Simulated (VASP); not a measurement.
Method: PBEsol GGA, VASP's PBE PAW potentials (set 64) (plane waves; VASP).

The input files of a VASP run:

INCAR:
```
PREC  =  Accurate
NSW  =  60   # most ionic steps
ALGO  =  Normal   # blocked Davidson
GGA  =  PS   # PBEsol
LCHARG  =  .False.
SYSTEM  =  KNa3Br4
IBRION  =  2
LMAXMIX  =  4
ISMEAR  =  0
LWAVE  =  .False.
LREAL  =  .False.
NELM  =  100   # most electronic steps
EDIFF  =  1E-6
LASPH  =  .True.
SIGMA  =  0.05
EDIFFG  =  -0.02   # ionic stop
ISIF  =  3   # ions, shape and volume
ENCUT  =  400   # plane-wave cut-off (eV)
```

File KPOINTS:
```
Automatic mesh
0
Gamma
4 4 4
0 0 0
```

File POSCAR:
```
KNa3Br4
1.0
  6.1275000000   0.0000000000   0.0000000000
  0.0000000000   6.1275000000   0.0000000000
  0.0000000000   0.0000000000   6.1275000000
Na Br K
3 4 1
Cartesian
  0.0000000000   0.0000000000   0.0000000000
  3.0637500000   3.0637500000   0.0000000000
  3.0637500000   0.0000000000   3.0637500000
  3.0637500000   3.0637500000   3.0637500000
  0.0000000000   0.0000000000   3.0637500000
  0.0000000000   3.0637500000   0.0000000000
  3.0637500000   0.0000000000   0.0000000000
  0.0000000000   3.0637500000   3.0637500000
```

POTCAR, in this order: Na_pv Br K_sv (PBE.64 set). Program: vasp_std.

What VASP printed:

OSZICAR:
```
       N       E                     dE             d eps       ncg     rms          rms(c)
DAV:   1     0.507873716384E+03    0.50787E+03   -0.23925E+04   736   0.134E+03
DAV:   2     0.249061325124E+02   -0.48297E+03   -0.47397E+03   846   0.366E+02
DAV:   3    -0.240494470349E+02   -0.48956E+02   -0.48842E+02   878   0.129E+02
DAV:   4    -0.258260022195E+02   -0.17766E+01   -0.17742E+01   906   0.269E+01
DAV:   5    -0.258994969188E+02   -0.73495E-01   -0.73475E-01  1224   0.349E+00    0.589E+00
DAV:   6    -0.253843312456E+02    0.51517E+00   -0.10010E+00   836   0.437E+00    0.395E+00
DAV:   7    -0.253187479464E+02    0.65583E-01   -0.49492E-01   932   0.297E+00    0.152E+00
DAV:   8    -0.253229963180E+02   -0.42484E-02   -0.44118E-02   886   0.127E+00    0.285E-01
DAV:   9    -0.253231820750E+02   -0.18576E-03   -0.26483E-03  1176   0.274E-01    0.112E-01
DAV:  10    -0.253234095246E+02   -0.22745E-03   -0.16282E-03   794   0.217E-01    0.467E-02
DAV:  11    -0.253233934978E+02    0.16027E-04   -0.13165E-04   984   0.614E-02    0.248E-02
DAV:  12    -0.253233887413E+02    0.47565E-05   -0.52787E-05   886   0.375E-02    0.563E-03
DAV:  13    -0.253233888375E+02   -0.96264E-07   -0.14095E-05   760   0.161E-02    0.521E-03
DAV:  14    -0.253233887727E+02    0.64819E-07   -0.22420E-06   604   0.698E-03
   1 F= -.25323389E+02 E0= -.25323389E+02  d E =-.253234E+02
```

**OUTCAR**
```
------------------------ aborting loop because EDIFF is reached ----------------------------------------
  FORCE on cell =-STRESS in cart. coord.  units (eV):
  Direction    XX          YY          ZZ          XY          YZ          ZX
  --------------------------------------------------------------------------------------
  Total       -0.1499661     -0.1499661     -0.1499661      0.0000000     -0.0000000      0.0000000
  in kB       -1.0443681     -1.0443681     -1.0443681      0.0000000     -0.0000000      0.0000000
  external PRESSURE =      -1.0443681 kB  Pullay stress =       0.0000000 kB
  volume of cell :      230.06
      direct lattice vectors                 reciprocal lattice vectors
     6.127500000  0.000000000  0.000000000     0.163198694  0.000000000  0.000000000
     0.000000000  6.127500000  0.000000000     0.000000000  0.163198694  0.000000000
     0.000000000  0.000000000  6.127500000     0.000000000  0.000000000  0.163198694
 POSITION                                       TOTAL-FORCE (eV/Angst)
 -----------------------------------------------------------------------------------
      0.00000      0.00000      0.00000         0.000000      0.000000      0.000000
      3.06375      3.06375      0.00000         0.000000      0.000000      0.000000
      3.06375      0.00000      3.06375         0.000000      0.000000      0.000000
      3.06375      3.06375      3.06375         0.000000      0.000000      0.000000
      0.00000      0.00000      3.06375         0.000000      0.000000      0.000000
      0.00000      3.06375      0.00000         0.000000      0.000000      0.000000
      3.06375      0.00000      0.00000         0.000000      0.000000      0.000000
      0.00000      3.06375      3.06375         0.000000      0.000000      0.000000
 -----------------------------------------------------------------------------------
    total drift:                               -0.000000      0.000000     -0.000000
  FREE ENERGIE OF THE ION-ELECTRON SYSTEM (eV)
  ---------------------------------------------------
  free  energy   TOTEN  =       -25.3233887727 eV

  energy  without entropy=      -25.3233887727  energy(sigma->0) =      -25.32338877

 reached required accuracy - stopping structural energy minimisation
```
(Selected blocks of OUTCAR.)

The structure was generated: KNa3Br4 was put into an ordered model structure (Pm-3m), which need not be its known phase. The run starts from the generated cell and stops at its first ionic step. The forces are zero by symmetry, and the cell keeps its starting size with a small stress left, so it is not a fully relaxed cell.
